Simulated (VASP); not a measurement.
# InBi (P6_3/mmc) in VASP: single point with r2SCAN

Aim: the single point of InBi with r2SCAN.

Program: VASP 6.6.1. These are calculated values, not measurements. Logs are shortened: lines on timing, memory, paths and dates and some standing lists are left out, and cuts for length are marked.

### 1 The cell of the first run

It takes space group P6_3/mmc (No. 194, hexagonal). Conventional cell: a = 5.206 Å, b = 5.206 Å, c = 6.311 Å, α = 90.00°, β = 90.00°, γ = 120.00°. In (site symmetry -6m2) has 5 Bi at 3.01 to 3.16 Å within 4.0 Å. Bi (site symmetry -6m2) has 5 In at 3.01 to 3.16 Å within 4.0 Å.

### 2 Single point, r2SCAN

Contents of POSCAR:

```
InBi
1.0
    5.2058142202      0.0000000000      0.0000000000
   -2.6029071101      4.5083673620      0.0000000000
    0.0000000000      0.0000000000      6.3110042863
In Bi
2 2
Direct
    0.3333333333      0.6666666667      0.2500000000
    0.6666666667      0.3333333333      0.7500000000
    0.6666666667      0.3333333333      0.2500000000
    0.3333333333      0.6666666667      0.7500000000
```

Contents of INCAR.step1:

```
  PREC = Accurate
  ENCUT = 520
  ISMEAR = -1
  SIGMA = 0.02
  LREAL = False
  LASPH = True
  NELM = 60
  NBANDS = 36
  GGA = PE
  ALGO = Normal
  EDIFF = 1E-4
  LWAVE = True
  LCHARG = False
```

Contents of INCAR.step2:

```
  PREC = Accurate
  ENCUT = 520
  EDIFF = 1E-6
  ISMEAR = -1
  SIGMA = 0.02
  LREAL = False
  LASPH = True
  NELM = 60
  ALGO = Normal
  ISIF = 2
  LWAVE = False
  LCHARG = False
  METAGGA = R2SCAN
  LMIXTAU = True
  NBANDS = 36
  ISTART = 1
```

Contents of KPOINTS:

```
Automatic mesh
0
Gamma
  6 6 4
```

Potentials or basis: VASP PAW PBE potentials, release 64 (In_d, Bi_d).

On the command line:

```bash
$ cat potpaw_PBE.64/In_d/POTCAR potpaw_PBE.64/Bi_d/POTCAR > POTCAR
$ cp INCAR.step1 INCAR
$ mpirun -np 1 vasp_std > vasp.out
$ cp INCAR.step2 INCAR
$ mpirun -np 1 vasp_std > vasp.out
```

OUTCAR:

```text
PREC = Accurate
   ENCUT = 520
   EDIFF = 1E-6
   ISMEAR = -1
   LREAL = False
   LASPH = True
   NELM = 60
   ISIF = 2
   METAGGA = R2SCAN
   ISTART = 1

 ion  position               nearest neighbor table
   1  0.333  0.667  0.250-   3 3.01   3 3.01   3 3.01   4 3.16   4 3.16
   2  0.667  0.333  0.750-   4 3.01   4 3.01   4 3.01   3 3.16   3 3.16
   3  0.667  0.333  0.250-   1 3.01   1 3.01   1 3.01   2 3.16   2 3.16
   4  0.333  0.667  0.750-   2 3.01   2 3.01   2 3.01   1 3.16   1 3.16

  LATTYP: Found a hexagonal cell.
 ALAT       =     5.2058142202
 C/A-ratio  =     1.2122991754

  Lattice vectors:

 A1 = (   5.2058142202,   0.0000000000,   0.0000000000)
 A2 = (  -2.6029071101,   4.5083673620,   0.0000000000)
 A3 = (   0.0000000000,   0.0000000000,   6.3110042863)

Analysis of symmetry for initial positions (statically):
=====================================================================
 Subroutine PRICEL returns:
 Original cell was already a primitive cell.

 Routine SETGRP: Setting up the symmetry group for a
 hexagonal supercell.

 Subroutine GETGRP returns: Found 24 space group operations
 (whereof 12 operations were pure point group operations)
 out of a pool of 24 trial point group operations.

The static configuration has the point symmetry D_3d.
 The point group associated with its full space group is D_6h.

Analysis of symmetry for dynamics (positions and initial velocities):
=====================================================================
 Subroutine PRICEL returns:
 Original cell was already a primitive cell.

 Routine SETGRP: Setting up the symmetry group for a
 hexagonal supercell.

 Subroutine GETGRP returns: Found 24 space group operations
 (whereof 12 operations were pure point group operations)
 out of a pool of 24 trial point group operations.

The dynamic configuration has the point symmetry D_3d.
 The point group associated with its full space group is D_6h.

 Subroutine INISYM returns: Found 24 space group operations
 (whereof 12 operations are pure point group operations),
 and found     1 'primitive' translations

----------------------------------------------------------------------------------------

                                     Primitive cell

[... 85 lines left out ...]
   LNONCOLLINEAR =      F non collinear calculations
   LSORBIT =      F    spin-orbit coupling
   LASPH  =      T    aspherical Exc in radial PAW
   ENCUT  =  520.0 eV  38.22 Ry    6.18 a.u.   9.68  9.68 11.73*2*pi/ulx,y,z
   NELM   =     60;   NELMIN=  2; NELMDL=  0     # of ELM steps
   EDIFF  = 0.1E-05   stopping-criterion for ELM
   LREAL  =      F    real-space projection
   EDIFFG = 0.1E-04   stopping-criterion for IOM
   NSW    =      0    number of steps for IOM
   IBRION =     -1    ionic relax: 0-MD 1-quasi-New 2-CG
   NFREE  =      0    steps in history (QN), initial steepest desc. (CG)
   ISIF   =      2    stress and relaxation
   ISYM   =      2    0-nonsym 1-usesym 2-fastsym
   POTIM  = 0.5000    time-step for ionic-motion
   TEBEG  =    0.0;   TEEND  =   0.0 temperature during run
   PSTRESS=    0.0 pullay stress
   NELECT =      56.0000    total number of electrons
   NUPDOWN=      -1.0000    fix difference up-down
   EMIN   =  10.00;   EMAX   =-10.00  energy-range for DOS
   EFERMI =   0.00;   METHOD = LEGACY
   ISMEAR =    -1;   SIGMA  =   0.02  broadening in eV -4-tet -1-fermi 0-gaus
   EFERMI_NEDOS =   21; number of points for ismear=-14 and -15
   IALGO  =     38    algorithm
   IMIX   =      4    mixing-type and parameters
     AMIX     =   0.40;   BMIX     =  1.00
     AMIX_MAG =   1.60;   BMIX_MAG =  1.00
  volume/ion in A,a.u.               =      37.03       249.89
  Fermi-wavevector in a.u.,A,eV,Ry     =   1.183774  2.237008 19.066119  1.401320
  Thomas-Fermi vector in A             =   2.320001
   LORBIT       =      0    0 simple, 1 ext, 2 COOP (PROOUT), +10 PAW based schemes
   METAGGA = R2SCAN    functional components
   LHFCALC =     F    Hartree Fock is set to
   AEXX    =    0.0000 exact exchange contribution
   IVDW    =     0    specifies the selected vdW correction
   LEPSILON=     F    determine dielectric tensor
   LRPA    =     F    only Hartree local field effects (RPA)
 non-spin polarized calculation
  energy-cutoff  :      520.00
  volume of cell :      148.12
 maximum number of plane-waves:      4019
 NGX is ok and might be reduce to    40
   NGX = 19   NGY = 19   NGZ = 23

 number of electron      55.9999993 magnetization

 Free energy of the ion-electron system (eV)
  ---------------------------------------------------
  ext. energy  EPLUGINS =         0.00000000
  ---------------------------------------------------
  free energy    TOTEN  =      -161.74814979 eV

  energy without entropy =     -161.74311776  energy(sigma->0) =     -161.74563378

 E-fermi :   4.7369     XC(G=0):  -9.3607

 val. band max:        4.6880665485   @ k =   0.0000   0.0000   0.0000
 cond. band min:       4.7396569354   @ k =   0.3333   0.0000   0.2500
 fundamental gap:      0.0515903869
 Fermi energy:         4.7368936776

 k-point     1 :       0.0000    0.0000    0.0000
  band No.  band energies     occupation
      1     -18.3969      2.00000
      2     -18.3923      2.00000
      3     -18.3611      2.00000
      4     -18.3611      2.00000
      5     -18.3608      2.00000
      6     -18.3608      2.00000
[... 808 lines left out ...]
     35      10.0909      0.00000
     36      10.0909      0.00000

------------------------ aborting loop because EDIFF is reached ----------------------------------------

  FORCE on cell =-STRESS in cart. coord.  units (eV):
  Direction    XX          YY          ZZ          XY          YZ          ZX
  --------------------------------------------------------------------------------------
  -------------------------------------------------------------------------------------
  Total       -0.0802725     -0.0802725     -0.0190991      0.0000000      0.0000000      0.0000000
  in kB       -0.8683023     -0.8683023     -0.2065932      0.0000000      0.0000000      0.0000000
  external PRESSURE =      -0.6477326 kB  Pullay stress =       0.0000000 kB

 VOLUME and BASIS-vectors are now :
 -----------------------------------------------------------------------------
  energy-cutoff  :      520.00
  volume of cell :      148.12
      direct lattice vectors                 reciprocal lattice vectors
     5.205814220  0.000000000  0.000000000     0.192092910  0.110904893  0.000000000
    -2.602907110  4.508367362  0.000000000     0.000000000  0.221809786  0.000000000
     0.000000000  0.000000000  6.311004286     0.000000000  0.000000000  0.158453386

 POSITION                                       TOTAL-FORCE (eV/Angst)
 -----------------------------------------------------------------------------------
     -0.00000      3.00558      1.57775         0.000000     -0.000000      0.000000
      2.60291      1.50279      4.73325        -0.000000      0.000000     -0.000000
      2.60291      1.50279      1.57775         0.000000      0.000000      0.000000
     -0.00000      3.00558      4.73325        -0.000000      0.000000     -0.000000
 -----------------------------------------------------------------------------------
    total drift:                                0.000000      0.000000     -0.000000

  FREE ENERGIE OF THE ION-ELECTRON SYSTEM (eV)
  ---------------------------------------------------
  free  energy   TOTEN  =      -161.7481497940 eV

  energy  without entropy=     -161.7431177575  energy(sigma->0) =     -161.74563378
```

OUTCAR.step1:

```text
PREC = Accurate
   ENCUT = 520
   ISMEAR = -1
   LREAL = False
   LASPH = True
   NELM = 60
[... 1043 lines left out ...]
      2.60291      1.50279      4.73325        -0.000000      0.000000     -0.000000
      2.60291      1.50279      1.57775         0.000000      0.000000      0.000000
     -0.00000      3.00558      4.73325        -0.000000     -0.000000     -0.000000
 -----------------------------------------------------------------------------------
    total drift:                                0.000000      0.000000     -0.000000

  FREE ENERGIE OF THE ION-ELECTRON SYSTEM (eV)
  ---------------------------------------------------
  free  energy   TOTEN  =       -12.3195568642 eV

  energy  without entropy=      -12.3143044191  energy(sigma->0) =      -12.31693064
```

OSZICAR.step1:

```text
N       E                     dE             d eps       ncg     rms          rms(c)
DAV:   1     0.606269243456E+03    0.60627E+03   -0.28419E+04  1512   0.188E+03
DAV:   2     0.577818931467E+02   -0.54849E+03   -0.54031E+03  1512   0.502E+02
DAV:   3    -0.923010840005E+01   -0.67012E+02   -0.66339E+02  1740   0.200E+02
DAV:   4    -0.122546942757E+02   -0.30246E+01   -0.30180E+01  1772   0.462E+01
DAV:   5    -0.124092962401E+02   -0.15460E+00   -0.15459E+00  2304   0.933E+00    0.366E+00
DAV:   6    -0.123293123599E+02    0.79984E-01   -0.18225E-01  1976   0.465E+00    0.198E+00
DAV:   7    -0.123176628758E+02    0.11649E-01   -0.80454E-02  2020   0.244E+00    0.405E-01
DAV:   8    -0.123183087743E+02   -0.64590E-03   -0.10327E-02  1912   0.101E+00    0.154E-01
DAV:   9    -0.123192513219E+02   -0.94255E-03   -0.14476E-03  1608   0.273E-01    0.563E-02
DAV:  10    -0.123194866848E+02   -0.23536E-03   -0.28912E-04  1292   0.108E-01    0.161E-02
DAV:  11    -0.123195568642E+02   -0.70179E-04   -0.81421E-05  1104   0.468E-02
   1 F= -.12319557E+02 E0= -.12316931E+02  d E =-.525245E-02
```

Wall time 7.8 min (1 thread of Oxide Virtual Turin-like, shared host); peak memory 0.31 GiB.

Results:

- Free energy: -161.7481 eV
- Pressure: -0.1 GPa
- Band gap on the k mesh: zero (band 28 reaches 5.38 eV, above the bottom of band 29 at 4.05 eV)

Levels at points of the mesh, in eV from the Fermi level:
```
           k point  band 26  band 27  band 28  band 29  band 30  band 31
(0.00, 0.00, 0.00)    -2.05    -1.74    -0.16    -0.16    -0.05     2.34
(0.50, 0.00, 0.00)    -2.97    -1.85    -0.82    -0.69     1.84     4.71
(0.00, 0.00, 0.50)    -1.21    -1.21    -1.21     0.48     0.48     3.00
(0.50, 0.00, 0.50)    -2.08    -0.42    -0.42     1.53     1.53     2.76
```

Caveat: the PAW data sets were made with another functional, which shifts forces and pressure a little; spin-orbit coupling is left out, which moves the levels of the heavy elements.
